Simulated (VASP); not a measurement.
# TiRuN2 (P3m1) in VASP: single point with r2SCAN

Aim: the single point of TiRuN2 with r2SCAN.

All numbers are computed with VASP 6.6.1; they aren't measurements. Logs are shortened: lines on timing, memory, paths and dates and some standing lists are left out, and cuts for length are marked.

## (1) The structure

It takes space group P3m1 (No. 156, trigonal). The conventional cell has a = 3.091 Å, b = 3.091 Å, c = 5.226 Å, α = 90.00°, β = 90.00°, γ = 120.00°. Ti (site symmetry 3m) is surrounded by 6 N at 2.00 to 2.25 Å. Ru (site symmetry 3m) has 4 N at 2.01 to 2.02 Å as nearest neighbours. Around N (site symmetry 3m) lie 3 Ti at 2.00 Å and 1 Ru at 2.02 Å. N (site symmetry 3m) has 3 Ru at 2.01 Å and 3 Ti at 2.25 Å as nearest neighbours.

The cell was built by a generator and needn't be a form met in nature.

## (2) Single point, r2SCAN

Input file INCAR:

```
SYSTEM = TiRuN2
ALGO     = Normal         ! electronic algorithm
EDIFF    = 1E-6           ! SCF threshold, eV
ENCUT    = 520            ! plane-wave cutoff, eV
ISIF     = 2              ! what is computed and relaxed
ISMEAR   = 0              ! smearing method
KPAR     = 4            
LASPH    = .TRUE.         ! aspherical terms in the spheres
LCHARG   = .FALSE.        ! write CHGCAR
LMIXTAU  = .TRUE.       
LREAL    = .FALSE.        ! projectors in reciprocal space
LWAVE    = .FALSE.        ! write WAVECAR
METAGGA  = R2SCAN         ! meta-GGA
NBANDS   = 26             ! bands
NELM     = 150            ! most SCF steps
PREC     = Accurate       ! precision mode
SIGMA    = 0.1            ! smearing width, eV
```

Input file KPOINTS:

```
k-points
0
G
  12 12 6
  0 0 0
```

Input file POSCAR:

```
TiRuN2                                  
1.0
    3.0912914345     -0.0000000000     -0.0000000000
   -1.5456457173      2.6771369132      0.0000000000
   -0.0000000000      0.0000000000      5.2255446104
  Ti              Ru              N             
     1     1     2
Direct
     1.0000000000000000    1.0000000000000000    0.9613235949811298
     0.3333333300000021    0.6666666699999979    0.4010479238743285
     0.3333333300000021    0.6666666699999979    0.7870231791214441
     0.6666666699999979    0.3333333300000021    0.2227203220230930
```

Potentials or basis: VASP PAW PBE potentials, release 64 (Ti_sv, Ru_pv, N).

The run is started by

```
cat potpaw_PBE.64/Ti_sv/POTCAR potpaw_PBE.64/Ru_pv/POTCAR potpaw_PBE.64/N/POTCAR > POTCAR
mpirun -np 4 vasp_std > vasp.out
```

OUTCAR:

```text
SYSTEM = TiRuN2
   EDIFF = 1E-6
   ENCUT = 520
   ISIF = 2
   ISMEAR = 0
   LASPH = .TRUE.
   LREAL = .FALSE.
   METAGGA = R2SCAN
   NELM = 150
   PREC = Accurate

 ion  position               nearest neighbor table
   1  0.000  0.000  0.961-   3 2.00   3 2.00   3 2.00   4 2.25   4 2.25   4 2.25   2 2.91   2 2.91
                             2 2.91
   2  0.333  0.667  0.401-   4 2.01   4 2.01   4 2.01   3 2.02   1 2.91   1 2.91   1 2.91
   3  0.333  0.667  0.787-   1 2.00   1 2.00   1 2.00   2 2.02
   4  0.667  0.333  0.223-   2 2.01   2 2.01   2 2.01   1 2.25   1 2.25   1 2.25

  LATTYP: Found a hexagonal cell.
 ALAT       =     3.0912914345
 C/A-ratio  =     1.6904082715

  Lattice vectors:

 A1 = (   3.0912914345,   0.0000000000,   0.0000000000)
 A2 = (  -1.5456457173,   2.6771369132,   0.0000000000)
 A3 = (   0.0000000000,   0.0000000000,   5.2255446104)

Analysis of symmetry for initial positions (statically):
=====================================================================
 Subroutine PRICEL returns:
 Original cell was already a primitive cell.

 Routine SETGRP: Setting up the symmetry group for a
 hexagonal supercell.

 Subroutine GETGRP returns: Found  6 space group operations
 (whereof  6 operations were pure point group operations)
 out of a pool of 24 trial point group operations.

The static configuration has the point symmetry C_3v.

Analysis of symmetry for dynamics (positions and initial velocities):
=====================================================================
 Subroutine PRICEL returns:
 Original cell was already a primitive cell.

 Routine SETGRP: Setting up the symmetry group for a
 hexagonal supercell.

 Subroutine GETGRP returns: Found  6 space group operations
 (whereof  6 operations were pure point group operations)
 out of a pool of 24 trial point group operations.

The dynamic configuration has the point symmetry C_3v.

 Subroutine INISYM returns: Found  6 space group operations
 (whereof  6 operations are pure point group operations),
 and found     1 'primitive' translations

----------------------------------------------------------------------------------------

                                     Primitive cell

  volume of cell :      43.2456

  direct lattice vectors                    reciprocal lattice vectors
     3.091291434  0.000000000  0.000000000     0.323489396  0.186766690  0.000000000
    -1.545645717  2.677136913  0.000000000     0.000000000  0.373533380  0.000000000
     0.000000000  0.000000000  5.225544610     0.000000000  0.000000000  0.191367613

  length of vectors
     3.091291434  3.091291435  5.225544610     0.373533380  0.373533380  0.191367613

  position of ions in fractional coordinates (direct lattice)
     0.000000000  0.000000000  0.961323595
     0.333333330  0.666666670  0.401047924
     0.333333330  0.666666670  0.787023179
     0.666666670  0.333333330  0.222720322

  ion indices of the primitive-cell ions
   primitive index   ion index
                 1           1
                 2           2
                 3           3
                 4           4

----------------------------------------------------------------------------------------

 KPOINTS: k-points

Automatic generation of k-mesh.
 Grid dimensions read from file:
 generate k-points for:   12   12    6

 Generating k-lattice:

  Cartesian coordinates                     Fractional coordinates (reciprocal lattice)
     0.026957450  0.015563891  0.000000000     0.083333333 -0.000000000  0.000000000
     0.000000000  0.031127782  0.000000000     0.000000000  0.083333333  0.000000000
     0.000000000  0.000000000  0.031894602     0.000000000  0.000000000  0.166666667

  Length of vectors
     0.031127782  0.031127782  0.031894602

  Shift w.r.t. Gamma in fractional coordinates (k-lattice)
     0.000000000  0.000000000  0.000000000

 Subroutine IBZKPT returns following result:
 ===========================================

 Found    100 irreducible k-points:

 Following reciprocal coordinates:
            Coordinates               Weight
  0.000000  0.000000  0.000000      1.000000
  0.083333  0.000000  0.000000      6.000000
  0.166667 -0.000000  0.000000      6.000000
  0.250000  0.000000  0.000000      6.000000
  0.333333 -0.000000  0.000000      6.000000
  0.416667  0.000000  0.000000      6.000000
[... 16 lines left out ...]
  0.166667 -0.000000  0.166667      6.000000
  0.000000  0.166667  0.166667      6.000000
 [... further k-points ...]
   k-points           NKPTS =    100   k-points in BZ     NKDIM =    100   number of bands    NBANDS=     26
   number of dos      NEDOS =    301   number of ions     NIONS =      4
   total plane-waves  NPLWV =  23040
   dimension x,y,z NGX =    24 NGY =   24 NGZ =   40
   dimension x,y,z NGXF=    48 NGYF=   48 NGZF=   80
   ions per type =               1   1   2
   NGX,Y,Z   is equivalent  to a cutoff of  12.91, 12.91, 12.73 a.u.
   NGXF,Y,Z  is equivalent  to a cutoff of  25.81, 25.81, 25.45 a.u.
 SYSTEM =  TiRuN2
   PREC   = accura    normal or accurate (medium, high low for compatibility)
   ISTART =      0    job   : 0-new  1-cont  2-samecut
   ICHARG =      2    charge: 1-file 2-atom 10-const
   ISPIN  =      1    spin polarized calculation?
   LNONCOLLINEAR =      F non collinear calculations
   LSORBIT =      F    spin-orbit coupling
   LASPH  =      T    aspherical Exc in radial PAW
   ENCUT  =  520.0 eV  38.22 Ry    6.18 a.u.   5.75  5.75  9.72*2*pi/ulx,y,z
   NELM   =    150;   NELMIN=  2; NELMDL= -5     # of ELM steps
   EDIFF  = 0.1E-05   stopping-criterion for ELM
   LREAL  =      F    real-space projection
   EDIFFG = 0.1E-04   stopping-criterion for IOM
   NSW    =      0    number of steps for IOM
   IBRION =     -1    ionic relax: 0-MD 1-quasi-New 2-CG
   NFREE  =      0    steps in history (QN), initial steepest desc. (CG)
   ISIF   =      2    stress and relaxation
   ISYM   =      2    0-nonsym 1-usesym 2-fastsym
   POTIM  = 0.5000    time-step for ionic-motion
   TEBEG  =    0.0;   TEEND  =   0.0 temperature during run
   PSTRESS=    0.0 pullay stress
   NELECT =      36.0000    total number of electrons
   NUPDOWN=      -1.0000    fix difference up-down
   EMIN   =  10.00;   EMAX   =-10.00  energy-range for DOS
   EFERMI =   0.00;   METHOD = LEGACY
   ISMEAR =     0;   SIGMA  =   0.10  broadening in eV -4-tet -1-fermi 0-gaus
   EFERMI_NEDOS =   21; number of points for ismear=-14 and -15
   IALGO  =     38    algorithm
   IMIX   =      4    mixing-type and parameters
     AMIX     =   0.40;   BMIX     =  1.00
     AMIX_MAG =   1.60;   BMIX_MAG =  1.00
  volume/ion in A,a.u.               =      10.81        72.96
  Fermi-wavevector in a.u.,A,eV,Ry     =   1.540027  2.910229 32.268703  2.371683
  Thomas-Fermi vector in A             =   2.646172
   LORBIT       =      0    0 simple, 1 ext, 2 COOP (PROOUT), +10 PAW based schemes
   METAGGA = R2SCAN    functional components
   LHFCALC =     F    Hartree Fock is set to
   AEXX    =    0.0000 exact exchange contribution
   IVDW    =     0    specifies the selected vdW correction
   LEPSILON=     F    determine dielectric tensor
   LRPA    =     F    only Hartree local field effects (RPA)
 non-spin polarized calculation
 Gauss-broadening in eV      SIGMA  =   0.10
  energy-cutoff  :      520.00
  volume of cell :       43.25
 maximum number of plane-waves:      1184
 NGX is ok and might be reduce to    24
   NGX = 11   NGY = 11   NGZ = 19

 number of electron      35.9999986 magnetization

 Free energy of the ion-electron system (eV)
  ---------------------------------------------------
  ext. energy  EPLUGINS =         0.00000000
  ---------------------------------------------------
  free energy    TOTEN  =       -59.67531647 eV

  energy without entropy =      -59.66826403  energy(sigma->0) =      -59.67179025

 E-fermi :  10.1103     XC(G=0): -13.4914

 val. band max:       10.0982530188   @ k =   0.4167   0.0833   0.1667
 cond. band min:      10.1293935228   @ k =   0.3333   0.1667   0.1667
 fundamental gap:      0.0311405041
 Fermi energy:        10.1102583590

 k-point     1 :       0.0000    0.0000    0.0000
  band No.  band energies     occupation
      1     -50.2814      2.00000
      2     -34.9807      2.00000
      3     -34.6651      2.00000
      4     -34.6651      2.00000
      5     -25.5714      2.00000
      6     -25.3160      2.00000
[... 18 lines left out ...]
     25      14.8092      0.00000
     26      14.8092      0.00000

 k-point     2 :       0.0833    0.0000    0.0000
  band No.  band energies     occupation
      1     -50.2783      2.00000
      2     -34.9783      2.00000
      3     -34.6818      2.00000
      4     -34.6691      2.00000
      5     -25.5667      2.00000
      6     -25.3428      2.00000
[... 18 lines left out ...]
     25      14.6790      0.00000
     26      14.8263      0.00000

 k-point     3 :       0.1667   -0.0000    0.0000
  band No.  band energies     occupation
      1     -50.2698      2.00000
      2     -34.9716      2.00000
      3     -34.7272      2.00000
      4     -34.6797      2.00000
      5     -25.5540      2.00000
      6     -25.4153      2.00000
[... 18 lines left out ...]
     25      14.7035      0.00000
     26      14.8795      0.00000

 k-point     4 :       0.2500    0.0000    0.0000
  band No.  band energies     occupation
      1     -50.2582      2.00000
      2     -34.9623      2.00000
      3     -34.7886      2.00000
      4     -34.6943      2.00000
      5     -25.5426      2.00000
      6     -25.5068      2.00000
[... 18 lines left out ...]
     25      14.9539      0.00000
     26      15.4619      0.00000
[... 496 lines left out ...]
      1     -50.2783      2.00000
      2     -34.9779      2.00000
      3     -34.6818      2.00000
      4     -34.6690      2.00000
      5     -25.5683      2.00000
      6     -25.3428      2.00000
[... 18 lines left out ...]
     25      14.7128      0.00000
     26      15.2061      0.00000

 k-point    23 :       0.1667   -0.0000    0.1667
  band No.  band energies     occupation
      1     -50.2699      2.00000
      2     -34.9713      2.00000
      3     -34.7272      2.00000
      4     -34.6797      2.00000
      5     -25.5552      2.00000
      6     -25.4152      2.00000
[... 18 lines left out ...]
     25      14.6155      0.00000
     26      15.3926      0.00000

 k-point    24 :       0.0000    0.1667    0.1667
  band No.  band energies     occupation
      1     -50.2699      2.00000
      2     -34.9713      2.00000
      3     -34.7272      2.00000
      4     -34.6797      2.00000
      5     -25.5552      2.00000
      6     -25.4152      2.00000
[... 18 lines left out ...]
     25      14.7472      0.00000
     26      15.2897      0.00000

 [... further k-points ...]

------------------------ aborting loop because EDIFF is reached ----------------------------------------

  FORCE on cell =-STRESS in cart. coord.  units (eV):
  Direction    XX          YY          ZZ          XY          YZ          ZX
  --------------------------------------------------------------------------------------
  -------------------------------------------------------------------------------------
  Total       -0.8799428     -0.8799428     -0.5077653      0.0000000      0.0000000     -0.0000000
  in kB      -32.6003997    -32.6003997    -18.8118504      0.0000000      0.0000000     -0.0000000
  external PRESSURE =     -28.0042166 kB  Pullay stress =       0.0000000 kB

 VOLUME and BASIS-vectors are now :
 -----------------------------------------------------------------------------
  energy-cutoff  :      520.00
  volume of cell :       43.25
      direct lattice vectors                 reciprocal lattice vectors
     3.091291434  0.000000000  0.000000000     0.323489396  0.186766690  0.000000000
    -1.545645717  2.677136913  0.000000000     0.000000000  0.373533380  0.000000000
     0.000000000  0.000000000  5.225544610     0.000000000  0.000000000  0.191367613

 POSITION                                       TOTAL-FORCE (eV/Angst)
 -----------------------------------------------------------------------------------
      0.00000      0.00000      5.02344        -0.000000      0.000000     -0.145775
     -0.00000      1.78476      2.09569         0.000000      0.000000      0.089947
     -0.00000      1.78476      4.11262        -0.000000      0.000000      0.170888
      1.54565      0.89238      1.16383        -0.000000      0.000000     -0.115060
 -----------------------------------------------------------------------------------
    total drift:                                0.000018     -0.000011      0.004142

  FREE ENERGIE OF THE ION-ELECTRON SYSTEM (eV)
  ---------------------------------------------------
  free  energy   TOTEN  =       -59.6753164724 eV

  energy  without entropy=      -59.6682640317  energy(sigma->0) =      -59.67179025
```

It took 2.1 min on 4 MPI ranks of Intel Xeon Platinum 8259CL at 2.50GHz (Skylake/Cascade Lake), shared host; peak memory 0.24 GiB.

Results:

| Quantity | Value |
| --- | --- |
| Free energy | -59.6753 eV |
| Pressure | -2.8 GPa |
| Largest force | 0.171 eV/Å |
| Band gap on the k mesh | none (metal or under the smearing width) |

Forces on the atoms (eV/Å):
```
Ti   0.000  0.000 -0.146
Ru   0.000  0.000  0.090
N    0.000  0.000  0.171
N    0.000  0.000 -0.115
```

Levels at points of the mesh, in eV from the Fermi level:
| k point | band 16 | band 17 | band 18 | band 19 | band 20 | band 21 |
| --- | --- | --- | --- | --- | --- | --- |
| (0.00, 0.00, 0.00) | -2.34 | -2.34 | 0.49 | 0.75 | 0.75 | 1.74 |
| (0.50, 0.00, 0.00) | -2.56 | -0.86 | -0.66 | -0.09 | 0.67 | 1.60 |
| (0.00, 0.00, 0.50) | -1.93 | -1.93 | -0.43 | 0.87 | 0.87 | 1.24 |
| (0.50, 0.00, 0.50) | -1.83 | -0.95 | -0.71 | 0.53 | 1.56 | 1.60 |

Caveat: the PAW data sets were made with another functional, which shifts forces and pressure a little.
